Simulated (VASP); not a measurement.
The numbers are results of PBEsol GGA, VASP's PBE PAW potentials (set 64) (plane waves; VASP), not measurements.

The input files of a VASP run:

### INCAR
```
SYSTEM  =  NbC
PREC  =  Accurate; ENCUT  =  520; LREAL  =  .FALSE.
LASPH  =  .TRUE.
EDIFF  =  1E-7; NELM  =  100; ALGO  =  Normal
LMAXMIX  =  4
ISMEAR  =  1; SIGMA  =  0.1
GGA  =  PS
ISIF  =  2
LWAVE  =  .FALSE.; LCHARG  =  .FALSE.
```

**KPOINTS**
```
Automatic mesh
0
Gamma
14 14 14
0 0 0
```

File POSCAR:
```
NbC
1
    0.0000000000     2.2461015246     2.2461015246
    2.2461015246     0.0000000000     2.2461015246
    2.2461015246     2.2461015246     0.0000000000
Nb C
1 1
Direct
  0.0000000000   0.0000000000   0.0000000000
  0.5000000000   0.5000000000   0.5000000000
```

POTCAR, in this order: Nb_sv C (PBE.64 set). Program: vasp_std.

What VASP printed:

File OUTCAR:
```
 ion  position               nearest neighbor table
   1  0.000  0.000  0.000-   2 2.25   2 2.25   2 2.25   2 2.25   2 2.25   2 2.25
   2  0.500  0.500  0.500-   1 2.25   1 2.25   1 2.25   1 2.25   1 2.25   1 2.25
  LATTYP: Found a face centered cubic cell.
 ALAT       =     4.4922030492
 Subroutine PRICEL returns:
 Original cell was already a primitive cell.
 Subroutine GETGRP returns: Found 48 space group operations
The static configuration has the point symmetry O_h .
The dynamic configuration has the point symmetry O_h .
 Subroutine INISYM returns: Found 48 space group operations
 Subroutine IBZKPT returns following result:
 Found    104 irreducible k-points:

 Following reciprocal coordinates:
            Coordinates               Weight
  0.000000  0.000000  0.000000      1.000000
  0.071429  0.000000  0.000000      8.000000
  0.142857  0.000000  0.000000      8.000000
  0.214286  0.000000  0.000000      8.000000
  0.285714  0.000000  0.000000      8.000000
  0.357143  0.000000  0.000000      8.000000
  0.428571  0.000000  0.000000      8.000000
  0.500000  0.000000  0.000000      4.000000
  0.071429  0.071429  0.000000      6.000000
  0.142857  0.071429  0.000000     24.000000
  0.214286  0.071429  0.000000     24.000000
  0.285714  0.071429  0.000000     24.000000
  0.357143  0.071429  0.000000     24.000000
  0.428571  0.071429  0.000000     24.000000
  0.500000  0.071429  0.000000     24.000000
 -0.428571  0.071429  0.000000     24.000000
 -0.357143  0.071429  0.000000     24.000000
 -0.285714  0.071429  0.000000     24.000000
 -0.214286  0.071429  0.000000     24.000000
 -0.142857  0.071429  0.000000     24.000000
 -0.071429  0.071429  0.000000     12.000000
  0.142857  0.142857  0.000000      6.000000
  0.214286  0.142857  0.000000     24.000000
  0.285714  0.142857  0.000000     24.000000
  0.357143  0.142857  0.000000     24.000000
  0.428571  0.142857  0.000000     24.000000
  0.500000  0.142857  0.000000     24.000000
 -0.428571  0.142857  0.000000     24.000000
 -0.357143  0.142857  0.000000     24.000000
 -0.285714  0.142857  0.000000     24.000000
 -0.214286  0.142857  0.000000     24.000000
 -0.142857  0.142857  0.000000     12.000000
  0.214286  0.214286  0.000000      6.000000
  0.285714  0.214286  0.000000     24.000000
  0.357143  0.214286  0.000000     24.000000
  0.428571  0.214286  0.000000     24.000000
  0.500000  0.214286  0.000000     24.000000
 -0.428571  0.214286  0.000000     24.000000
 -0.357143  0.214286  0.000000     24.000000
 -0.285714  0.214286  0.000000     24.000000
   k-points           NKPTS =    104   k-points in BZ     NKDIM =    104   number of bands    NBANDS=     12
   number of dos      NEDOS =    301   number of ions     NIONS =      2
   total plane-waves  NPLWV =  13824
   dimension x,y,z NGX =    24 NGY =   24 NGZ =   24
   dimension x,y,z NGXF=    48 NGYF=   48 NGZF=   48
   ions per type =               1   1
   PREC   = accura    normal or accurate (medium, high low for compatibility)
   ISTART =      0    job   : 0-new  1-cont  2-samecut
   ICHARG =      2    charge: 1-file 2-atom 10-const
   ISPIN  =      1    spin polarized calculation?
   LNONCOLLINEAR =      F non collinear calculations
   LSORBIT =      F    spin-orbit coupling
   INIWAV =      1    electr: 0-lowe 1-rand  2-diag
   ENCUT  =  520.0 eV  38.22 Ry    6.18 a.u.   5.91  5.91  5.91*2*pi/ulx,y,z
   NELM   =    100;   NELMIN=  2; NELMDL= -5     # of ELM steps
   EDIFF  = 0.1E-06   stopping-criterion for ELM
   LREAL  =      F    real-space projection
   NLSPLINE    = F    spline interpolate recip. space projectors
   LMAXMIX     =    4 max onsite mixed and CHGCAR
...
```

**OSZICAR**
```
       N       E                     dE             d eps       ncg     rms          rms(c)
DAV:   1     0.145330191890E+03    0.14533E+03   -0.92003E+03  2496   0.141E+03
DAV:   2    -0.159863251326E+02   -0.16132E+03   -0.15485E+03  2820   0.495E+02
DAV:   3    -0.248371351658E+02   -0.88508E+01   -0.84959E+01  3660   0.923E+01
DAV:   4    -0.254122458538E+02   -0.57511E+00   -0.57237E+00  3804   0.237E+01
DAV:   5    -0.254424279114E+02   -0.30182E-01   -0.29853E-01  3876   0.407E+00    0.128E+01
DAV:   6    -0.219918347594E+02    0.34506E+01   -0.18247E+01  3848   0.375E+01    0.390E+00
DAV:   7    -0.218532506189E+02    0.13858E+00   -0.74775E-01  3448   0.902E+00    0.227E+00
DAV:   8    -0.218419896171E+02    0.11261E-01   -0.13085E-01  3128   0.360E+00    0.496E-01
DAV:   9    -0.218399929289E+02    0.19967E-02   -0.22816E-02  3600   0.110E+00    0.297E-01
DAV:  10    -0.218400703447E+02   -0.77416E-04   -0.12652E-03  3504   0.461E-01    0.892E-02
DAV:  11    -0.218400044048E+02    0.65940E-04   -0.50997E-04  3280   0.167E-01    0.248E-02
DAV:  12    -0.218400035358E+02    0.86903E-06   -0.30643E-05  3672   0.688E-02    0.579E-03
DAV:  13    -0.218400032301E+02    0.30569E-06   -0.18814E-06  3312   0.121E-02    0.352E-03
DAV:  14    -0.218400032910E+02   -0.60917E-07   -0.33612E-07  2936   0.915E-03
   1 F= -.21840003E+02 E0= -.21839725E+02  d E =-.834792E-03
```

**OUTCAR**
```
------------------------ aborting loop because EDIFF is reached ----------------------------------------
  FORCE on cell =-STRESS in cart. coord.  units (eV):
  Direction    XX          YY          ZZ          XY          YZ          ZX
  --------------------------------------------------------------------------------------
  Total       -1.2624447     -1.2624447     -1.2624447      0.0000000      0.0000000     -0.0000000
  in kB      -89.2492992    -89.2492992    -89.2492992      0.0000000      0.0000000     -0.0000000
  external PRESSURE =     -89.2492992 kB  Pullay stress =       0.0000000 kB
  volume of cell :       22.66
      direct lattice vectors                 reciprocal lattice vectors
     0.000000000  2.246101525  2.246101525    -0.222607925  0.222607925  0.222607925
     2.246101525  0.000000000  2.246101525     0.222607925 -0.222607925  0.222607925
     2.246101525  2.246101525  0.000000000     0.222607925  0.222607925 -0.222607925
  FREE ENERGIE OF THE ION-ELECTRON SYSTEM (eV)
  ---------------------------------------------------
  free  energy   TOTEN  =       -21.8400032910 eV

  energy  without entropy=      -21.8391684992  energy(sigma->0) =      -21.83972503
```
(Selected blocks of OUTCAR.)

The compound is NbC in the rock salt structure. This cell is one point of a volume scan, at 1.03 of the reference volume. The electron count is odd and the run is not spin-polarised, which forces a metal.
